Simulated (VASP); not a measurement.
These are r2SCAN meta-GGA, VASP's PBE PAW potentials (set 64) (plane waves; VASP) values and carry that method's errors.

The input files of a VASP run:

### KPOINTS
```
Automatic
0
Gamma
  7 7 7
```

INCAR:
```
SYSTEM=SrF2
PREC=Accurate; ENCUT=520; LREAL=.False.
LASPH=.True.
EDIFF=1E-7; NELM=100; ALGO=Normal
LMAXMIX=4; LMIXTAU=.True.
ISMEAR=-5
METAGGA=R2SCAN
ISIF=2
LWAVE=.False.; LCHARG=.False.; LORBIT=11
NEDOS=601
LEFG=.True.
```

**KPOINTS_OPT**
```
k-points along high-symmetry lines
10
Line-mode
Reciprocal
  0.000000   0.000000   0.000000 ! GAMMA
  0.500000   0.000000   0.500000 ! X

  0.500000   0.000000   0.500000 ! X
  0.625000   0.250000   0.625000 ! U

  0.375000   0.375000   0.750000 ! K
  0.000000   0.000000   0.000000 ! GAMMA

  0.000000   0.000000   0.000000 ! GAMMA
  0.500000   0.500000   0.500000 ! L

  0.500000   0.500000   0.500000 ! L
  0.500000   0.250000   0.750000 ! W

  0.500000   0.250000   0.750000 ! W
  0.500000   0.000000   0.500000 ! X
```

File POSCAR:
```
SrF2
1
    0.0000000000     2.8977269905     2.8977269905
    2.8977269905     0.0000000000     2.8977269905
    2.8977269905     2.8977269905     0.0000000000
Sr F
1 2
Direct
  0.0000000000   0.0000000000   0.0000000000
  0.2500000000   0.2500000000   0.2500000000
  0.7500000000   0.7500000000   0.7500000000
```

POTCAR, in this order: Sr_sv F (PBE.64 set). Program: vasp_std.

Task: Estimate the energy per atom (σ→0), band gap (over mesh and band path).

Result: 
The energy per atom (σ→0) is -1094.0 kJ/mol-atom and the band gap (over mesh and band path) is 7.57 eV.

File OSZICAR:
```
...
DAV:  18    -0.340160832240E+02   -0.90736E-05   -0.33683E-05   752   0.501E-02    0.417E-02
DAV:  19    -0.340160935994E+02   -0.10375E-04   -0.25653E-06   656   0.212E-02    0.326E-02
DAV:  20    -0.340160937130E+02   -0.11360E-06   -0.20988E-07   744   0.470E-03    0.283E-02
DAV:  21    -0.340160936858E+02    0.27190E-07   -0.96582E-07   680   0.941E-03
   1 F= -.34016094E+02 E0= -.34016094E+02  d E =0.000000E+00
       N       E                     dE             ncg
       N       E                     dE             ncg
       N       E                     dE             ncg
```

The compound is SrF2 in the fluorite structure. It was relaxed first.
